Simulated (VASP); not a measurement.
# LaP (Pm-3m) in VASP: further runs

LaP is run at these levels: PBEsol; tasks: single point, relaxation of cell and atoms.

Everything below comes from runs of VASP 6.6.1. Logs are shortened: lines on timing, memory, paths and dates and some standing lists are left out, and cuts for length are marked.

## Step 1: The cell of the first run

The structure is cubic, space group Pm-3m (No. 221). The conventional cell has a = 3.525 Å, b = 3.525 Å, c = 3.525 Å, α = 90.00°, β = 90.00°, γ = 90.00°. Within 4.0 Å of La (site symmetry m-3m) lie 8 P at 3.05 Å and 6 La at 3.52 Å. Within 4.0 Å of P (site symmetry m-3m) lie 8 La at 3.05 Å and 6 P at 3.52 Å.

## Step 2: Single point, PBEsol

Input file INCAR:

```
SYSTEM = LaP
PREC     = Accurate       ! precision mode
ENCUT    = 500            ! plane-wave cutoff, eV
EDIFF    = 1E-6           ! SCF threshold, eV
ISMEAR   = 0              ! smearing method
SIGMA    = 0.1            ! smearing width, eV
LREAL    = .False.        ! projectors in reciprocal space
LASPH    = .True.         ! aspherical terms in the spheres
NELM     = 200            ! most SCF steps
ALGO     = Normal         ! electronic algorithm
ISIF     = 2              ! what is computed and relaxed
LWAVE    = .False.        ! write WAVECAR
LCHARG   = .True.         ! write CHGCAR
GGA      = PS             ! functional
LELF     = .True.         ! ELF
LVHAR    = .True.       
NBANDS   = 15             ! bands
GGA_COMPAT= .False.      
LMAXMIX  = 6              ! l up to which the mixer works
```

Input file KPOINTS:

```
Automatic mesh
0
Gamma
  12 12 12
  0 0 0
```

Input file POSCAR:

```
LaP
1.0
    3.5249096443      0.0000000000      0.0000000000
    0.0000000000      3.5249096443      0.0000000000
    0.0000000000      0.0000000000      3.5249096443
La P
1 1
Direct
    0.0000000000      0.0000000000      0.0000000000
    0.5000000000      0.5000000000      0.5000000000
```

Potentials or basis: VASP PAW PBE potentials, release 64 (La, P).

On the command line:

```console
$ cat potpaw_PBE.64/La/POTCAR potpaw_PBE.64/P/POTCAR > POTCAR
$ mpirun -np 1 vasp_std > vasp.out
```

OUTCAR:

```text
SYSTEM = LaP
   PREC = Accurate
   ENCUT = 500
   EDIFF = 1E-6
   ISMEAR = 0
   LREAL = .False.
   LASPH = .True.
   NELM = 200
   ISIF = 2
   GGA = PS

 ion  position               nearest neighbor table
   1  0.000  0.000  0.000-   2 3.05   2 3.05   2 3.05   2 3.05   2 3.05   2 3.05   2 3.05   2 3.05

   2  0.500  0.500  0.500-   1 3.05   1 3.05   1 3.05   1 3.05   1 3.05   1 3.05   1 3.05   1 3.05

  LATTYP: Found a simple cubic cell.
 ALAT       =     3.5249096443

  Lattice vectors:

 A1 = (   3.5249096443,   0.0000000000,   0.0000000000)
 A2 = (   0.0000000000,   3.5249096443,   0.0000000000)
 A3 = (   0.0000000000,   0.0000000000,   3.5249096443)

Analysis of symmetry for initial positions (statically):
=====================================================================
 Subroutine PRICEL returns:
 Original cell was already a primitive cell.

 Routine SETGRP: Setting up the symmetry group for a
 simple cubic supercell.

 Subroutine GETGRP returns: Found 48 space group operations
 (whereof 48 operations were pure point group operations)
 out of a pool of 48 trial point group operations.

The static configuration has the point symmetry O_h .

Analysis of symmetry for dynamics (positions and initial velocities):
=====================================================================
 Subroutine PRICEL returns:
 Original cell was already a primitive cell.

 Routine SETGRP: Setting up the symmetry group for a
 simple cubic supercell.

 Subroutine GETGRP returns: Found 48 space group operations
 (whereof 48 operations were pure point group operations)
 out of a pool of 48 trial point group operations.

The dynamic configuration has the point symmetry O_h .

 Subroutine INISYM returns: Found 48 space group operations
 (whereof 48 operations are pure point group operations),
 and found     1 'primitive' translations

----------------------------------------------------------------------------------------

                                     Primitive cell

  volume of cell :      43.7970

  direct lattice vectors                    reciprocal lattice vectors
     3.524909644  0.000000000  0.000000000     0.283695215  0.000000000  0.000000000
     0.000000000  3.524909644  0.000000000     0.000000000  0.283695215  0.000000000
     0.000000000  0.000000000  3.524909644     0.000000000  0.000000000  0.283695215

  length of vectors
     3.524909644  3.524909644  3.524909644     0.283695215  0.283695215  0.283695215

  position of ions in fractional coordinates (direct lattice)
[... 91 lines left out ...]
   NUPDOWN=      -1.0000    fix difference up-down
   EMIN   =  10.00;   EMAX   =-10.00  energy-range for DOS
   EFERMI =   0.00;   METHOD = LEGACY
   ISMEAR =     0;   SIGMA  =   0.10  broadening in eV -4-tet -1-fermi 0-gaus
   EFERMI_NEDOS =   21; number of points for ismear=-14 and -15
   IALGO  =     38    algorithm
   IMIX   =      4    mixing-type and parameters
     AMIX     =   0.40;   BMIX     =  1.00
     AMIX_MAG =   1.60;   BMIX_MAG =  1.00
  volume/ion in A,a.u.               =      21.90       147.78
  Fermi-wavevector in a.u.,A,eV,Ry     =   1.170308  2.211561 18.634822  1.369621
  Thomas-Fermi vector in A             =   2.306768
   LORBIT       =      0    0 simple, 1 ext, 2 COOP (PROOUT), +10 PAW based schemes
   GGA     = PS    functional components
   LHFCALC =     F    Hartree Fock is set to
   AEXX    =    0.0000 exact exchange contribution
   IVDW    =     0    specifies the selected vdW correction
   LEPSILON=     F    determine dielectric tensor
   LRPA    =     F    only Hartree local field effects (RPA)
 non-spin polarized calculation
 Gauss-broadening in eV      SIGMA  =   0.10
  energy-cutoff  :      500.00
  volume of cell :       43.80
 maximum number of plane-waves:      1141
 NGX is ok and might be reduce to    28
   NGX = 13   NGY = 13   NGZ = 13

 number of electron      15.9999998 magnetization

 Free energy of the ion-electron system (eV)
  ---------------------------------------------------
  ext. energy  EPLUGINS =         0.00000000
  ---------------------------------------------------
  free energy    TOTEN  =       -13.53880966 eV

  energy without entropy =      -13.53414929  energy(sigma->0) =      -13.53647947

 E-fermi :   9.4081     XC(G=0): -10.9319

 val. band max:        9.4031463061   @ k =   0.1667   0.0833   0.0000
 cond. band min:       9.4373918365   @ k =   0.1667   0.0000   0.0000
 fundamental gap:      0.0342455304
 Fermi energy:         9.4081167237

 k-point     1 :       0.0000    0.0000    0.0000
  band No.  band energies     occupation
      1     -22.8274      2.00000
      2      -6.0264      2.00000
      3      -6.0264      2.00000
      4      -6.0264      2.00000
      5      -0.9081      2.00000
      6       8.3610      2.00000
      7       8.3610      2.00000
      8       9.7772      0.00000
      9       9.7772      0.00000
     10       9.7772      0.00000
     11      12.1521      0.00000
     12      12.1521      0.00000
     13      12.1521      0.00000
     14      12.5460      0.00000
[... 401 lines left out ...]
      2      -7.2459      2.00000
      3      -6.9231      2.00000
      4      -5.7548      2.00000
      5       0.3859      2.00000
      6       6.7485      2.00000
      7       7.7901      2.00000
      8       9.2854      1.91747
      9      10.2729      0.00000
     10      11.8509      0.00000
     11      11.9519      0.00000
     12      12.0126      0.00000
     13      12.1708      0.00000
     14      12.4041      0.00000
     15      12.5424      0.00000

 [... further k-points ...]

------------------------ aborting loop because EDIFF is reached ----------------------------------------

  FORCE on cell =-STRESS in cart. coord.  units (eV):
  Direction    XX          YY          ZZ          XY          YZ          ZX
  --------------------------------------------------------------------------------------
  -------------------------------------------------------------------------------------
  Total        1.3093841      1.3093841      1.3093841      0.0000000      0.0000000      0.0000000
  in kB       47.8997967     47.8997967     47.8997967      0.0000000      0.0000000      0.0000000
  external PRESSURE =      47.8997967 kB  Pullay stress =       0.0000000 kB

 VOLUME and BASIS-vectors are now :
 -----------------------------------------------------------------------------
  energy-cutoff  :      500.00
  volume of cell :       43.80
      direct lattice vectors                 reciprocal lattice vectors
     3.524909644  0.000000000  0.000000000     0.283695215  0.000000000  0.000000000
     0.000000000  3.524909644  0.000000000     0.000000000  0.283695215  0.000000000
     0.000000000  0.000000000  3.524909644     0.000000000  0.000000000  0.283695215

 POSITION                                       TOTAL-FORCE (eV/Angst)
 -----------------------------------------------------------------------------------
      0.00000      0.00000      0.00000         0.000000      0.000000      0.000000
      1.76245      1.76245      1.76245         0.000000      0.000000      0.000000
 -----------------------------------------------------------------------------------
    total drift:                               -0.000000      0.000000      0.000000

  FREE ENERGIE OF THE ION-ELECTRON SYSTEM (eV)
  ---------------------------------------------------
  free  energy   TOTEN  =       -13.5388096553 eV

  energy  without entropy=      -13.5341492917  energy(sigma->0) =      -13.53647947
```

OSZICAR:

```text
N       E                     dE             d eps       ncg     rms          rms(c)
DAV:   1     0.114172832411E+03    0.11417E+03   -0.56103E+03  2600   0.141E+03
DAV:   2    -0.199434499801E+01   -0.11617E+03   -0.10473E+03  2999   0.207E+02
DAV:   3    -0.132656020041E+02   -0.11271E+02   -0.10763E+02  3728   0.899E+01
DAV:   4    -0.137402517870E+02   -0.47465E+00   -0.46986E+00  4280   0.151E+01
DAV:   5    -0.137683040209E+02   -0.28052E-01   -0.28042E-01  3532   0.302E+00    0.442E+00
DAV:   6    -0.135651994332E+02    0.20310E+00   -0.72146E-01  4285   0.479E+00    0.279E+00
DAV:   7    -0.135437500508E+02    0.21449E-01   -0.31394E-02  4142   0.169E+00    0.138E+00
DAV:   8    -0.135384920248E+02    0.52580E-02   -0.11067E-02  3699   0.107E+00    0.206E-01
DAV:   9    -0.135386786158E+02   -0.18659E-03   -0.24366E-03  4592   0.514E-01    0.825E-02
DAV:  10    -0.135387302527E+02   -0.51637E-04   -0.38586E-04  4473   0.155E-01    0.461E-02
DAV:  11    -0.135387973856E+02   -0.67133E-04   -0.30784E-04  3391   0.123E-01    0.137E-02
DAV:  12    -0.135388044959E+02   -0.71104E-05   -0.54644E-05  4821   0.475E-02    0.133E-02
DAV:  13    -0.135388094507E+02   -0.49548E-05   -0.26874E-05  3293   0.334E-02    0.960E-03
DAV:  14    -0.135388096553E+02   -0.20460E-06   -0.39387E-06  3765   0.164E-02
   1 F= -.13538810E+02 E0= -.13536479E+02  d E =-.466036E-02
```

Wall time 41 s (1 thread of Intel Xeon (Emerald Rapids), shared host); peak memory 0.21 GiB.

What came out:

```yaml
Free_energy: -13.5388 eV
Pressure: 4.8 GPa
Band_gap_on_the_k_mesh: zero (bands 8 and 9 overlap by 0.68 eV)
```

Caveat: the cell stands under pressure; the PAW data sets were made with another functional, which shifts forces and pressure a little; spin-orbit coupling is left out, which moves the levels of the heavy elements.

[end of part 1 of 2]

The gap in the log of VASP goes by the Fermi energy; the results here count the filled bands.